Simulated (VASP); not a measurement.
Output of a VASP run:

**OSZICAR**
```
       N       E                     dE             d eps       ncg     rms          rms(c)
DAV:   1     0.591865464232E+02    0.59187E+02   -0.37050E+03  1740   0.356E+02
DAV:   2    -0.322697685022E+01   -0.62414E+02   -0.58806E+02  2084   0.109E+02
DAV:   3    -0.104963557498E+02   -0.72694E+01   -0.71267E+01  3246   0.242E+01
DAV:   4    -0.106352956575E+02   -0.13894E+00   -0.13888E+00  2216   0.435E+00
DAV:   5    -0.106377048658E+02   -0.24092E-02   -0.24091E-02  2378   0.501E-01    0.282E+00
DAV:   6    -0.105522881317E+02    0.85417E-01   -0.37126E-02  2238   0.504E-01    0.177E+00
DAV:   7    -0.105366098114E+02    0.15678E-01   -0.36670E-02  2486   0.496E-01    0.520E-01
DAV:   8    -0.105384647067E+02   -0.18549E-02   -0.50013E-03  2040   0.218E-01    0.127E-01
DAV:   9    -0.105384755024E+02   -0.10796E-04   -0.17185E-04  2260   0.414E-02    0.704E-02
DAV:  10    -0.105385378953E+02   -0.62393E-04   -0.58973E-05  1980   0.225E-02    0.308E-02
DAV:  11    -0.105385415892E+02   -0.36939E-05   -0.96517E-06  2314   0.104E-02    0.725E-03
DAV:  12    -0.105385437329E+02   -0.21437E-05   -0.14070E-06  2072   0.397E-03    0.661E-03
DAV:  13    -0.105385426864E+02    0.10465E-05   -0.19823E-07  2292   0.187E-03    0.110E-03
DAV:  14    -0.105385427016E+02   -0.15230E-07   -0.50972E-08  1808   0.764E-04
   1 F= -.10538543E+02 E0= -.10538543E+02  d E =-.103712E-42
 imaginary and real dielectric function
```

OUTCAR:
```
------------------------ aborting loop because EDIFF is reached ----------------------------------------
  FORCE on cell =-STRESS in cart. coord.  units (eV):
  Direction    XX          YY          ZZ          XY          YZ          ZX
  --------------------------------------------------------------------------------------
  Total       -0.0138170     -0.0138170     -0.0138170     -0.0000000     -0.0000000     -0.0000000
  in kB       -0.3300209     -0.3300209     -0.3300209     -0.0000000     -0.0000000     -0.0000000
  external PRESSURE =      -0.3300209 kB  Pullay stress =       0.0000000 kB
  volume of cell :       67.08
      direct lattice vectors                 reciprocal lattice vectors
     0.000000000  3.224907630  3.224907630    -0.155043200  0.155043200  0.155043200
     3.224907630  0.000000000  3.224907630     0.155043200 -0.155043200  0.155043200
     3.224907630  3.224907630  0.000000000     0.155043200  0.155043200 -0.155043200
 POSITION                                       TOTAL-FORCE (eV/Angst)
 -----------------------------------------------------------------------------------
      1.61245      1.61245      1.61245         0.000000     -0.000000      0.000000
      4.83736      4.83736      4.83736        -0.000000      0.000000     -0.000000
      0.00000      0.00000      0.00000        -0.000000      0.000000      0.000000
 -----------------------------------------------------------------------------------
    total drift:                                0.000000      0.000000      0.000000
  FREE ENERGIE OF THE ION-ELECTRON SYSTEM (eV)
  ---------------------------------------------------
  free  energy   TOTEN  =       -10.5385427016 eV

  energy  without entropy=      -10.5385427016  energy(sigma->0) =      -10.53854270

 plasma frequency squared (from intraband transitions) (eV^2)
  --------------------------------------------------------------------------------------
       0.000       0.000       0.000
       0.000       0.000      -0.000
       0.000       0.000       0.000

 plasma frequency squared (from interband transitions, int dw w eps(2)(w)) (eV^2)
  --------------------------------------------------------------------------------------
     195.258       0.000       0.000      -0.000       0.000      -0.000
       0.000       0.000     195.258       0.000      -0.000       0.000
       0.000       0.000      -0.000      -0.000     195.258       0.000
```
(Selected blocks of OUTCAR.)

File POSCAR:
```
Li2Te
1
    0.0000000000     3.2249076298     3.2249076298
    3.2249076298     0.0000000000     3.2249076298
    3.2249076298     3.2249076298     0.0000000000
Li Te
2 1
Direct
  0.2500000000   0.2500000000   0.2500000000
  0.7500000000   0.7500000000   0.7500000000
  0.0000000000   0.0000000000   0.0000000000
```

Q: Write an INCAR and KPOINTS that could have produced this output.

A: Several could match; the one computed here: the input of the run itself, PBEsol GGA, plane waves, VASP's PBE PAW potentials (set 64).

### KPOINTS
```
Automatic mesh
0
Gamma
8 8 8
0 0 0
```

**INCAR**
```
SYSTEM = Li2Te
PREC = Accurate
ENCUT = 520
EDIFF = 1E-7
NELM = 100
ALGO = Normal
LREAL = .FALSE.
LASPH = .TRUE.
ISMEAR = 0
SIGMA = 0.01
GGA = PS
LMAXMIX = 4
LWAVE = .FALSE.
LCHARG = .FALSE.
LOPTICS = .TRUE.
NBANDS = 30
NEDOS = 1001
CSHIFT = 0.1
```

POTCAR, in this order: Li_sv Te (PBE.64 set). Program: vasp_std.

The compound is Li2Te in the antifluorite structure. It was relaxed first.
